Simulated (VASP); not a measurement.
# Nudged elastic band for 9 systems

PBE, nudged elastic band, VASP 6.6.1. k mesh: 1 × 1 × 1. Cutoff, mesh and other numerical settings are chosen for each system.

| System | SMILES | Path | SMASS | Barrier (eV) | Barrier of the reverse step (eV) |
|---|---|---|---|---|---|
| CNH₅ | CN | methyl rotation in H3CNH2 | default | 0.079 | 0.079 |
| C₂NH₇ | CCN | methyl rotation in CH3CH2NH2 | default | 0.138 | 0.138 |
| C₂NH₇ | CNC | methyl rotation in C2H6NH | default | 0.129 | 0.129 |
| SiCH₆ | C[SiH3] | methyl rotation in CH3SiH3 | default | 0.061 | 0.061 |
| H₂S | S | H2S through the linear form | default | 2.900 | 2.900 |
| CH₄S | CS | methyl rotation in CH3SH | default | 0.049 | 0.049 |
| C₂H₆S | CCS | methyl rotation in CH3CH2SH | 0.8 | 0.129 | 0.129 |
| C₃H₇Cl | CCCCl | methyl rotation in C3H7Cl | default | 0.111 | 0.111 |
| H₂Se | [SeH2] | H2Se through the linear form | default | 3.249 | 3.249 |

Limits: noted for C₂H₆S: a single image in the middle can't show two humps with a dip between them, and says nothing of the springs.

## Input for C₃H₇Cl

INCAR.step1:
```
ALGO = Normal ; EDIFF = 1E-6
EDIFFG = -0.02 ; ENCUT = 600
IBRION = 2 ; ISIF = 2
ISMEAR = 0 ; ISYM = 0
LASPH = T ; LCHARG = F
LREAL = F ; LWAVE = F
NELM = 100 ; NSW = 100
POTIM = 0.5 ; PREC = Normal
SIGMA = 0.01
```

INCAR.step3:
```
ALGO = Normal ; EDIFF = 1E-6
EDIFFG = -0.05 ; ENCUT = 600
IBRION = 1 ; IMAGES = 3
ISMEAR = 0 ; ISYM = 0
LASPH = T ; LCHARG = F
LREAL = F ; LWAVE = F
NELM = 100 ; NSW = 200
POTIM = 0.3 ; PREC = Normal
SIGMA = 0.01 ; SPRING = -5
```

KPOINTS:
```
k-points
0
Gamma
  1 1 1
```

00/POSCAR:
```
H7C3Cl
1.0
   11.0000000000      0.0000000000      0.0000000000
    0.0000000000      9.5000000000      0.0000000000
    0.0000000000      0.0000000000      9.0000000000
C H Cl
3 7 1
Direct
    0.5230153472      0.4349740800      0.4999704770
    0.6574320580      0.4769495708      0.4999705137
    0.4416701597      0.5643762368      0.4999704662
    0.5019080874      0.3702528012      0.5980164093
    0.5019081692      0.3702529179      0.4019243982
    0.7163161032      0.3836281059      0.4999706363
    0.6805022243      0.5399500783      0.4013755400
    0.6805022825      0.5399501822      0.5985653622
    0.4566321558      0.6295455068      0.5990143070
    0.4566322017      0.6295454740      0.4009265982
    0.2829303831      0.5186289205      0.4999702409
```

01/POSCAR:
```
H7C3Cl
1.0
   11.0000000000      0.0000000000      0.0000000000
    0.0000000000      9.5000000000      0.0000000000
    0.0000000000      0.0000000000      9.0000000000
C H Cl
3 7 1
Direct
    0.5212761171      0.4347019678      0.4999946695
    0.6542241986      0.4761421197      0.4999977515
    0.4413931802      0.5645205483      0.5000278241
    0.5015028005      0.3703075152      0.5981475754
    0.5014732311      0.3703916868      0.4017937580
    0.7140817536      0.4001190176      0.4441972849
    0.6742010300      0.5766563629      0.4441844644
    0.6942538021      0.4885018302      0.6113343774
    0.4569399609      0.6292556219      0.5988155164
    0.4566002856      0.6292977192      0.4011762709
    0.2835028123      0.5181594846      0.5000054564
```

02/POSCAR:
```
H7C3Cl
1.0
   11.0000000000      0.0000000000      0.0000000000
    0.0000000000      9.5000000000      0.0000000000
    0.0000000000      0.0000000000      9.0000000000
C H Cl
3 7 1
Direct
    0.5229741269      0.4353626054      0.5000295501
    0.6568793996      0.4771706054      0.5000295501
    0.4418260360      0.5643378686      0.5000295501
    0.5021652178      0.3711759739      0.5977185501
    0.5021652178      0.3711759739      0.4023405501
    0.7029591697      0.4358577182      0.4017064341
    0.6674142983      0.5916587598      0.4997143906
    0.7036828711      0.4359163421      0.5980177240
    0.4575424905      0.6288552370      0.5985251056
    0.4575424905      0.6288552370      0.4015339945
    0.2842978542      0.5176875528      0.5000295501
```

03/POSCAR:
```
H7C3Cl
1.0
   11.0000000000      0.0000000000      0.0000000000
    0.0000000000      9.5000000000      0.0000000000
    0.0000000000      0.0000000000      9.0000000000
C H Cl
3 7 1
Direct
    0.5212787900      0.4346567655      0.5000579772
    0.6542269926      0.4761693878      0.4999537113
    0.4413990371      0.5644343599      0.5000210929
    0.5015221588      0.3703133592      0.5982559217
    0.5015270809      0.3702171409      0.4019348506
    0.6937298327      0.4885413879      0.3884027841
    0.6742056494      0.5768349073      0.5554325898
    0.7145543471      0.4003886436      0.5554987303
    0.4565898419      0.6292221949      0.5988493021
    0.4569420581      0.6291515741      0.4012408363
    0.2834733836      0.5181241531      0.5000271528
```

04/POSCAR:
```
H7C3Cl
1.0
   11.0000000000      0.0000000000      0.0000000000
    0.0000000000      9.5000000000      0.0000000000
    0.0000000000      0.0000000000      9.0000000000
C H Cl
3 7 1
Direct
    0.5230201900      0.4348856387      0.5000704689
    0.6573961324      0.4771735290      0.4998391644
    0.4416803235      0.5642054334      0.5000667420
    0.5019997678      0.3700987837      0.5981109891
    0.5019643184      0.3700760503      0.4020826105
    0.6802790257      0.5401337636      0.4011540372
    0.6805008101      0.5401631981      0.5983997217
    0.7164873943      0.3840257886      0.4998148798
    0.4566122907      0.6293959126      0.5990635891
    0.4566375856      0.6293376814      0.4010372732
    0.2828713338      0.5185580948      0.5000354730
```

POSCAR.step1:
```
H7C3Cl
1.0
   11.0000000000      0.0000000000      0.0000000000
    0.0000000000      9.5000000000      0.0000000000
    0.0000000000      0.0000000000      9.0000000000
C H Cl
3 7 1
Direct
    0.5229668586      0.4353938163      0.4999704499
    0.6568721314      0.4772018163      0.4999704499
    0.4418187677      0.5643690795      0.4999704499
    0.5021579495      0.3712071847      0.5976594499
    0.5021579495      0.3712071847      0.4022814499
    0.7150438586      0.3839643426      0.4999704499
    0.6795353132      0.5396093953      0.4016671166
    0.6795353132      0.5396093953      0.5982737833
    0.4575352223      0.6288864479      0.5984660055
    0.4575352223      0.6288864479      0.4014748944
    0.2842905859      0.5177187637      0.4999704499
```

POSCAR.step2:
```
H7C3Cl
1.0
   11.0000000000      0.0000000000      0.0000000000
    0.0000000000      9.5000000000      0.0000000000
    0.0000000000      0.0000000000      9.0000000000
C H Cl
3 7 1
Direct
    0.5229886634      0.4353001837      0.5000295501
    0.6568939361      0.4771081837      0.5000295501
    0.4418405725      0.5642754468      0.5000295501
    0.5021797543      0.3711135521      0.5977185501
    0.5021797543      0.3711135521      0.4023405501
    0.6787897918      0.5396444694      0.4017064341
    0.6794408413      0.5400150712      0.5980177240
    0.7157094141      0.3842726535      0.4997143906
    0.4575570270      0.6287928153      0.5985251056
    0.4575570270      0.6287928153      0.4015339945
    0.2843123906      0.5176251311      0.5000295501
```

Commands (each step's output is kept before the next begins):
```
cat potpaw_PBE.64/C/POTCAR potpaw_PBE.64/H/POTCAR potpaw_PBE.64/Cl/POTCAR > POTCAR
cp INCAR.step1 INCAR
cp POSCAR.step1 POSCAR
mpirun -np 2 vasp_gam > vasp.out
cp POSCAR.step2 POSCAR
mpirun -np 2 vasp_gam > vasp.out
# 00 and 04 hold the relaxed ends, the second shifted as a whole so that the mean position stays; the images between are interpolated (pair-distance (IDPP), through a guessed midpoint)
cp INCAR.step3 INCAR
mpirun -np 3 vasp_gam > vasp.out
```

Time and hardware: 9 timed runs behind this (PBE path search; inputs of 3 to 11 atoms) needed 32 s to 19 min of wall time each (median 3.7 min), on 2 to 3 MPI ranks of various AMD EPYC and Intel Xeon processors. The hosts were shared, so the times are rough.
